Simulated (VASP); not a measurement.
# From one sheet to two: 1T-ZrS2 monolayer, part 2 of 9

Aim: relax 1T-ZrS2 monolayer, place its levels against the vacuum, then find how two sheets stack and bind.

VASP 6.6.1, plane waves and PAW; the level of theory is named at each step.

So far: Starting point; Relaxing the monolayer.

### 2. Relaxing the monolayer (continued)

Level of this step: r2SCAN with rVV10; plane waves and PAW (Zr_sv, S) (VASP).

Relaxation path:

```
step  energy less that of the first step (eV)  largest force (eV/Å)  pressure (GPa)  volume (Å³)
   1                                   0.0000                0.6733           -0.93       258.02
   2                                  -0.0252                0.0940            0.30       250.26
   3                                  -0.0278                0.2321            0.00       252.01
   4                                  -0.0344                0.1577            0.00       253.63
   5                                  -0.0404                0.0011           -0.01       257.17
```

```
cell as run  before  after  change
      a (Å)   3.680  3.674  -0.2 %
      b (Å)   3.680  3.674  -0.2 %
```

The atoms that moved most (Å, along periodic axes as changes of fractional coordinates times the final cell, across vacuum about the mean position):

```
atom     dx     dy      dz  length
  S2  0.000  0.000   0.056   0.056
  S3  0.000  0.000  -0.056   0.056
```

The relaxed structure:

```xyz
3
Lattice="3.6739 0.0000 0.0000 -1.8370 3.1817 0.0000 0.0000 0.0000 22.0000" Properties=species:S:1:pos:R:3
Zr    0.0000    0.0000   11.0000
S     0.0000    2.1211    9.5564
S     1.8370    1.0606   12.4436
```

This step gave:

* electronic cycles: 68
* electrons: 24
* free energy (TOTEN): -43.44 eV
* Fermi energy: -3.718 eV
* metallic: no
* dipole moment: 0, 0, 0 e·Å
* gap on the k-mesh: 1.538 eV
* least direct gap on the k-mesh: 2.024 eV

The run ended after 5 ionic steps, 0.040 eV below its first step, once forces and stress met EDIFFG = -0.015.

### 3. A second relaxation

The plane waves were chosen for the start cell, so the relaxation is repeated from its end.

INCAR reads:

```
SYSTEM = ZrS2
PREC = Normal
ENCUT = 350
EDIFF = 1E-06
NELM = 120
ISMEAR = 0
SIGMA = 0.03
LREAL = .FALSE.
ALGO = Normal
METAGGA = R2SCAN
LUSE_VDW = .TRUE.
IVDW_NL = 2
BPARAM = 11.95
CPARAM = 0.0093
LASPH = .TRUE.
NBANDS = 18
LORBIT = 11
LWAVE = .FALSE.
LCHARG = .FALSE.
KPAR = 4
IBRION = 2
NSW = 30
ISIF = 3
EDIFFG = -0.015
POTIM = 0.4
IDIPOL = 3
LDIPOL = .TRUE.
DIPOL = 0.5 0.5 0.5
LATTICE_CONSTRAINTS = .TRUE. .TRUE. .FALSE.
```

POSCAR reads:

```
ZrS2
1.0
    3.6739216402      0.0000000000      0.0000000000
   -1.8369608201      3.1817094719      0.0000000000
    0.0000000000      0.0000000000     22.0000000000
Zr S
1 2
Direct
    0.0000000000      0.0000000000      0.5000000000
    0.3333333333      0.6666666667      0.4343828352
    0.6666666667      0.3333333333      0.5656171648
```

KPOINTS reads:

```
Automatic mesh
0
Gamma
9 9 1
0 0 0
```

The projector-augmented-wave data sets are Zr_sv and S (PBE family, release 64).

Launch:

```bash
$ mpirun -np 4 vasp_std
```

Output:

```text
[banner, memory and clock lines left out]
running    4 mpi-ranks, on    1 nodes
 distrk:  each k-point on    1 cores,    4 groups
 distr:  one band on    1 cores,    1 groups

 POSCAR found type information on POSCAR ZrS
 POSCAR found :  2 types and       3 ions
 [... a notice as in an earlier step ...]

 [... a notice as in an earlier step ...]

 LDA part: xc-table for (None), standard interpolation
 POSCAR, INCAR and KPOINTS ok, starting setup
 FFT: planning ... GRIDC
 FFT: planning ... GRID_SOFT
 FFT: planning ... GRID
 WAVECAR not read
 entering main loop
       N       E                     dE             d eps       ncg     rms          rms(c)
Total rVV10 correction in eV:      0.6513267    24.9436340
Total rVV10 correction in eV:      0.6513267    24.9436340
Total rVV10 correction in eV:      0.6513267    24.9436340
Total rVV10 correction in eV:      0.6513267    24.9436340
DAV:   1     0.871858992422E+02    0.87186E+02   -0.95820E+03   584   0.757E+02
DAV:   2    -0.384267352651E+02   -0.12561E+03   -0.12326E+03   602   0.193E+02
DAV:   3    -0.531826100977E+02   -0.14756E+02   -0.14705E+02   774   0.536E+01
DAV:   4    -0.536173708711E+02   -0.43476E+00   -0.43296E+00   614   0.952E+00
DAV:   5    -0.536436547031E+02   -0.26284E-01   -0.26260E-01   692   0.180E+00    0.176E+01
Total rVV10 correction in eV:      0.6598288    24.9452789
Total rVV10 correction in eV:      0.6598288    24.9452789
Total rVV10 correction in eV:      0.6598288    24.9452789
Total rVV10 correction in eV:      0.6598288    24.9452789
DAV:   6    -0.434167023857E+02    0.10227E+02   -0.72352E+00   604   0.189E+01    0.809E+00
Total rVV10 correction in eV:      0.6639864    24.9449122
Total rVV10 correction in eV:      0.6639864    24.9449122
Total rVV10 correction in eV:      0.6639864    24.9449122
Total rVV10 correction in eV:      0.6639864    24.9449122
DAV:   7    -0.433962901587E+02    0.20412E-01   -0.79123E-01   602   0.572E+00    0.397E+00
Total rVV10 correction in eV:      0.6662365    24.9448515
Total rVV10 correction in eV:      0.6662365    24.9448515
Total rVV10 correction in eV:      0.6662365    24.9448515
Total rVV10 correction in eV:      0.6662365    24.9448515
DAV:   8    -0.434321193004E+02   -0.35829E-01   -0.15063E-01   642   0.222E+00    0.462E-01
Total rVV10 correction in eV:      0.6680630    24.9447757
Total rVV10 correction in eV:      0.6680630    24.9447757
Total rVV10 correction in eV:      0.6680630    24.9447757
Total rVV10 correction in eV:      0.6680630    24.9447757
DAV:   9    -0.434325096511E+02   -0.39035E-03   -0.17512E-02   552   0.787E-01    0.559E-01
Total rVV10 correction in eV:      0.6687120    24.9448130
Total rVV10 correction in eV:      0.6687120    24.9448130
Total rVV10 correction in eV:      0.6687120    24.9448130
Total rVV10 correction in eV:      0.6687120    24.9448130
DAV:  10    -0.434334394710E+02   -0.92982E-03   -0.10560E-03   676   0.205E-01    0.348E-01
Total rVV10 correction in eV:      0.6698261    24.9448173
Total rVV10 correction in eV:      0.6698261    24.9448173
Total rVV10 correction in eV:      0.6698261    24.9448173
Total rVV10 correction in eV:      0.6698261    24.9448173
DAV:  11    -0.434341392657E+02   -0.69979E-03   -0.85349E-04   552   0.219E-01    0.110E-01
Total rVV10 correction in eV:      0.6704253    24.9447707
Total rVV10 correction in eV:      0.6704253    24.9447707
Total rVV10 correction in eV:      0.6704253    24.9447707
Total rVV10 correction in eV:      0.6704253    24.9447707
DAV:  12    -0.434344728155E+02   -0.33355E-03   -0.16192E-04   578   0.826E-02    0.217E-02
Total rVV10 correction in eV:      0.6712697    24.9445511
Total rVV10 correction in eV:      0.6712697    24.9445511
Total rVV10 correction in eV:      0.6712697    24.9445511
Total rVV10 correction in eV:      0.6712697    24.9445511
DAV:  13    -0.434350112156E+02   -0.53840E-03   -0.22703E-04   534   0.763E-02    0.201E-02
Total rVV10 correction in eV:      0.6717183    24.9443450
Total rVV10 correction in eV:      0.6717183    24.9443450
Total rVV10 correction in eV:      0.6717183    24.9443450
Total rVV10 correction in eV:      0.6717183    24.9443450
DAV:  14    -0.434352841461E+02   -0.27293E-03   -0.70527E-05   576   0.483E-02    0.197E-02
Total rVV10 correction in eV:      0.6721967    24.9440030
Total rVV10 correction in eV:      0.6721967    24.9440030
Total rVV10 correction in eV:      0.6721967    24.9440030
Total rVV10 correction in eV:      0.6721967    24.9440030
DAV:  15    -0.434356854501E+02   -0.40130E-03   -0.95605E-05   586   0.634E-02    0.108E-02
Total rVV10 correction in eV:      0.6722578    24.9438548
Total rVV10 correction in eV:      0.6722578    24.9438548
Total rVV10 correction in eV:      0.6722578    24.9438548
Total rVV10 correction in eV:      0.6722578    24.9438548
DAV:  16    -0.434358484514E+02   -0.16300E-03   -0.19845E-05   592   0.285E-02    0.313E-03
Total rVV10 correction in eV:      0.6722416    24.9436948
Total rVV10 correction in eV:      0.6722416    24.9436948
Total rVV10 correction in eV:      0.6722416    24.9436948
Total rVV10 correction in eV:      0.6722416    24.9436948
DAV:  17    -0.434359837193E+02   -0.13527E-03   -0.15673E-05   564   0.210E-02    0.226E-03
Total rVV10 correction in eV:      0.6722275    24.9436614
Total rVV10 correction in eV:      0.6722275    24.9436614
Total rVV10 correction in eV:      0.6722275    24.9436614
Total rVV10 correction in eV:      0.6722275    24.9436614
DAV:  18    -0.434360062796E+02   -0.22560E-04   -0.99876E-07   452   0.781E-03    0.785E-04
Total rVV10 correction in eV:      0.6722192    24.9436454
Total rVV10 correction in eV:      0.6722192    24.9436454
Total rVV10 correction in eV:      0.6722192    24.9436454
Total rVV10 correction in eV:      0.6722192    24.9436454
DAV:  19    -0.434360191616E+02   -0.12882E-04   -0.11882E-06   458   0.778E-03    0.523E-04
Total rVV10 correction in eV:      0.6722173    24.9436470
Total rVV10 correction in eV:      0.6722173    24.9436470
Total rVV10 correction in eV:      0.6722173    24.9436470
Total rVV10 correction in eV:      0.6722173    24.9436470
DAV:  20    -0.434360215078E+02   -0.23462E-05   -0.27582E-07   434   0.487E-03    0.365E-04
Total rVV10 correction in eV:      0.6722168    24.9436494
Total rVV10 correction in eV:      0.6722168    24.9436494
Total rVV10 correction in eV:      0.6722168    24.9436494
Total rVV10 correction in eV:      0.6722168    24.9436494
DAV:  21    -0.434360222853E+02   -0.77755E-06   -0.14087E-07   342   0.365E-03
Total rVV10 correction in eV:      0.6722158    24.9436510
Total rVV10 correction in eV:      0.6722158    24.9436510
Total rVV10 correction in eV:      0.6722158    24.9436510
Total rVV10 correction in eV:      0.6722158    24.9436510
Total rVV10 correction in eV:      0.6722165    24.9436507
Total rVV10 correction in eV:      0.6722165    24.9436507
Total rVV10 correction in eV:      0.6722165    24.9436507
Total rVV10 correction in eV:      0.6722165    24.9436507
   1 F= -.43436022E+02 E0= -.43436022E+02  d E =-.434360E+02
 curvature:   0.00 expect dE= 0.000E+00 dE for cont linesearch  0.000E+00
 trial: gam= 0.00000 g(F)=  0.262E-07 g(S)=  0.156E-04 ort = 0.000E+00 (trialstep = 0.100E+01)
 search vector abs. value=  0.156E-04
 reached required accuracy - stopping structural energy minimisation
```

The job ended after 2.7 min (4 MPI ranks of Intel Xeon Platinum 8259CL at 2.50GHz (Skylake/Cascade Lake), shared host; peak memory 1.3 GiB; 11 min of CPU time).

From OUTCAR (step 3):

```text
  LATTYP: Found a hexagonal cell.
 ALAT       =     3.6739216402
 C/A-ratio  =     5.9881516686

The static configuration has the point symmetry D_3d.

 Found     12 irreducible k-points:

   ENCUT  =  350.0 eV  25.72 Ry    5.07 a.u.   5.60  5.60 33.56*2*pi/ulx,y,z

   NELECT =      24.0000    total number of electrons

 E-fermi :  -3.7251

 k-point     1 :       0.0000    0.0000    0.0000
  band No.  band energies     occupation
    ...
      8      -6.5778      2.00000
      9      -6.5778      2.00000
     10      -4.6631      2.00000
     11      -3.8516      2.00000
     12      -3.8516      2.00000
     13      -1.8281      0.00000
     14      -1.8280      0.00000
     15      -0.8018      0.00000
     16       1.7969      0.00000
     17       1.7969      0.00000
    ...

 k-point     2 :       0.1111    0.0000    0.0000
  band No.  band energies     occupation
    ...
      8      -6.8080      2.00000
      9      -6.5043      2.00000
     10      -4.5941      2.00000
     11      -4.3915      2.00000
     12      -4.1613      2.00000
     13      -1.7476      0.00000
     14      -1.4299      0.00000
     15      -0.6473      0.00000
     16       1.2966      0.00000
     17       1.7097      0.00000
    ...

  Total        0.0246118      0.0246118     -0.0878437     -0.0000000      0.0000000      0.0000000
  in kB        0.1533346      0.1533346     -0.5472781     -0.0000000      0.0000000      0.0000000
  external PRESSURE =      -0.0802030 kB  Pullay stress =       0.0000000 kB

 POSITION                                       TOTAL-FORCE (eV/Angst)
 -----------------------------------------------------------------------------------
      0.00000      0.00000     11.00000         0.000000      0.000000     -0.000000
     -0.00000      2.12114      9.55642        -0.000000     -0.000000     -0.000583
      1.83696      1.06057     12.44358         0.000000      0.000000      0.000583
 -----------------------------------------------------------------------------------
    total drift:                               -0.000000      0.000000      0.000000

  FREE ENERGIE OF THE ION-ELECTRON SYSTEM (eV)
  ---------------------------------------------------
  free  energy   TOTEN  =       -43.4360222853 eV

  energy  without entropy=      -43.4360222853  energy(sigma->0) =      -43.43602229

 vacuum level on the upper side and lower side of the slab         2.983         2.983

[... 7 parts as in an earlier step ...]

[... 7 further parts left out ...]
```

Little changed from the start: no atom moved by 0.005 Å and no cell edge by 0.1 %.

Numbers from this step:

```yaml
electronic_cycles: 21
fermi_energy: -3.725 eV
least_direct_gap_on_the_k_mesh: 2.023 eV
```

The start already met the threshold, so nothing moved.

(Part 2 of 9 ends here.)

[Lines on the potential files, build, host, timing and source positions are cut from VASP's logs without a mark.]

[Logs are printed without paths, hosts, clocks, repeated set-up lines and the standing remarks that a program may print on its own settings, such as how far it seeks lower states.]

[Hosts, paths, dates, database ids (printed as entryN), source tags and the programs' standing remarks are cut or masked in the printed files.]

[Runs that stopped without an error message from VASP are left out.]

[In band tables of VASP the shares of atoms and orbitals are scaled to a sum of 1 inside the atoms' spheres.]
